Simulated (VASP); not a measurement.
Output of a VASP run:

OSZICAR:
```
       N       E                     dE             d eps       ncg     rms          rms(c)
DAV:   1     0.152859462011E+03    0.15286E+03   -0.10040E+04  3120   0.156E+03
DAV:   2    -0.128820327132E+02   -0.16574E+03   -0.16050E+03  3400   0.426E+02
DAV:   3    -0.205024459136E+02   -0.76204E+01   -0.75162E+01  3334   0.939E+01
DAV:   4    -0.206174875000E+02   -0.11504E+00   -0.11220E+00  3590   0.111E+01
DAV:   5    -0.206188939560E+02   -0.14065E-02   -0.14065E-02  3478   0.110E+00    0.292E+01
DAV:   6    -0.165350106915E+02    0.40839E+01   -0.33188E+01  3904   0.730E+01    0.102E+01
DAV:   7    -0.154456214415E+02    0.10894E+01   -0.91305E+00  3608   0.379E+01    0.950E+00
DAV:   8    -0.153038660204E+02    0.14176E+00   -0.84760E-01  3326   0.138E+01    0.128E+00
DAV:   9    -0.152873872132E+02    0.16479E-01   -0.49494E-02  3290   0.329E+00    0.382E-01
DAV:  10    -0.152860857592E+02    0.13015E-02   -0.54434E-03  4040   0.979E-01    0.338E-01
DAV:  11    -0.152857908610E+02    0.29490E-03   -0.26313E-03  3155   0.689E-01    0.169E-01
DAV:  12    -0.152857262944E+02    0.64567E-04   -0.31086E-04  3155   0.255E-01    0.201E-02
DAV:  13    -0.152857288891E+02   -0.25947E-05   -0.62309E-06  3510   0.240E-02    0.899E-03
DAV:  14    -0.152857286520E+02    0.23706E-06   -0.80967E-07  3140   0.117E-02    0.149E-03
DAV:  15    -0.152857286583E+02   -0.62691E-08   -0.27847E-08  1560   0.253E-03
   1 F= -.15285729E+02 E0= -.15285320E+02  d E =-.122729E-02
```

### OUTCAR
```
------------------------ aborting loop because EDIFF is reached ----------------------------------------
  FORCE on cell =-STRESS in cart. coord.  units (eV):
  Direction    XX          YY          ZZ          XY          YZ          ZX
  --------------------------------------------------------------------------------------
  Total       -1.0301685     -1.0301685     -1.0301685      0.0000000      0.0000000      0.0000000
  in kB      -93.0013185    -93.0013185    -93.0013185      0.0000000      0.0000000      0.0000000
  external PRESSURE =     -93.0013185 kB  Pullay stress =       0.0000000 kB
  volume of cell :       17.75
      direct lattice vectors                 reciprocal lattice vectors
     0.000000000  2.070299875  2.070299875    -0.241510907  0.241510907  0.241510907
     2.070299875  0.000000000  2.070299875     0.241510907 -0.241510907  0.241510907
     2.070299875  2.070299875  0.000000000     0.241510907  0.241510907 -0.241510907
  FREE ENERGIE OF THE ION-ELECTRON SYSTEM (eV)
  ---------------------------------------------------
  free  energy   TOTEN  =       -15.2857286583 eV

  energy  without entropy=      -15.2845013633  energy(sigma->0) =      -15.28531956
```
(Selected blocks of OUTCAR.)

POSCAR:
```
VN
1
    0.0000000000     2.0702998751     2.0702998751
    2.0702998751     0.0000000000     2.0702998751
    2.0702998751     2.0702998751     0.0000000000
V N
1 1
Direct
  0.0000000000   0.0000000000   0.0000000000
  0.5000000000   0.5000000000   0.5000000000
```

Question: Reconstruct the remaining input files.

Answer: Several could match; the one computed here: the input of the run itself, optB86b-vdW, plane waves, VASP's PBE PAW potentials (set 64).

### INCAR
```
ENCUT = 520   ! plane-wave cut-off (eV)
ALGO = Normal
LUSE_VDW = T
LASPH = T   ! aspherical one-centre terms
PREC = Accurate
ISMEAR = 1   ! Methfessel-Paxton
LMAXMIX = 4
LREAL = F
ISIF = 2   ! forces and stress, cell fixed
NELM = 100   ! most electronic steps
LCHARG = F
PARAM1 = 0.1234
SYSTEM = VN
LWAVE = F
EDIFF = 1E-7   ! SCF stop (eV)
PARAM2 = 1.0
SIGMA = 0.1
AGGAC = 0.0
GGA = MK
```

File KPOINTS:
```
Automatic mesh
0
G
  15 15 15
```

POTCAR, in this order: V_sv N (PBE.64 set). Program: vasp_std.

The compound is VN in the rock salt structure, which distorts at low temperature. This cell is one point of a volume scan, at 1.03 of the reference volume. The run is not spin-polarised, so no magnetic state was tried. VASP warned that the highest band is occupied, so more bands are needed.
